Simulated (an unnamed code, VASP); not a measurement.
**Two plane-wave programs on CS2**

```
S C
1.0
     8.96281    0.00000    0.00000
     0.00000    8.96281    0.00000
     0.00000    0.00000    8.96281
S C
16 8
Cartesian
  7.4953 5.7784 0.3159
  5.1314 7.5172 1.3356
  1.7916 1.7590 3.8004
  1.1363 3.6875 1.4563
  9.3992 5.4729 5.5002
  7.0022 4.5955 3.7317
  4.6681 9.0539 4.5953
  6.6665 7.8856 6.6600
  4.3546 3.7025 9.1940
  4.1375 5.2626 6.5202
  -0.8632 8.3216 3.2866
  1.7156 7.1116 2.0581
  1.9152 -0.5813 7.6667
  1.5935 2.4576 7.1354
  7.3869 1.4309 9.4991
  6.9634 2.6612 6.6837
  6.3134 6.6514 0.8187
  1.4649 2.7255 2.6286
  8.2019 5.0227 4.6186
  5.6688 8.4713 5.6325
  4.2518 4.4854 7.8613
  0.4277 7.7333 2.6673
  1.7537 0.9406 7.4083
  7.1698 2.0510 8.0931
```

Alike in both runs: functional r2SCAN; dispersion D3(BJ); k mesh 1 × 1 × 1; occupations fermi-dirac, width 0.02 eV; no spin polarisation.

The unnamed code relaxed the structure, and its values are those at the end. VASP's run is a single point on that final structure, the one shown.

|  | VASP | unnamed code |
| --- | --- | --- |
| version | VASP 6.6.1 | unnamed code |
| potentials or method | VASP PAW PBE potentials, release 64 (S, C) | scalar-relativistic, plane waves, PAW |
| plane-wave cutoff (eV) | 520 | 500 |
| valence electrons in the cell | 128 | 128 |

The unnamed code gave:

- rms of the force components (eV/Å): 0.043
- dispersion energy (meV/atom): -69.0

Task: Which values does VASP return?

Result: rms of the force components (eV/Å): 0.133; dispersion energy (meV/atom): -69.0.

With one functional, cell and mesh, what is left measures potentials, basis and numerics. The unnamed code warned: «dispersion_damping_borrowed».

Caveats: the PAW data sets were made with another functional, which shifts forces and pressure a little (VASP). r2SCAN opens gaps a little over a GGA but as a rule still falls short of measured ones.

Time and hardware:

|  | unnamed code | VASP |
| --- | --- | --- |
| wall time | 262 s | not given |
| run on | 2 threads | 1 core |
| processor | Arm Neoverse V1 | Intel Xeon Platinum 8488C (Sapphire Rapids) |
| launch command | `dft run input.yaml --threads 2 --pin off --max-ram 5120MiB --backend cpu --events-out ev --progress --plain --runs-dir out` | `mpirun -np 1 vasp_gam > vasp.out` |

Each time is that of a single run on a host shared with other jobs, which can slow it. The unnamed code's time covers its whole relaxation, of 16 steps. The unnamed code was a development build. These times show the scale of the cost.
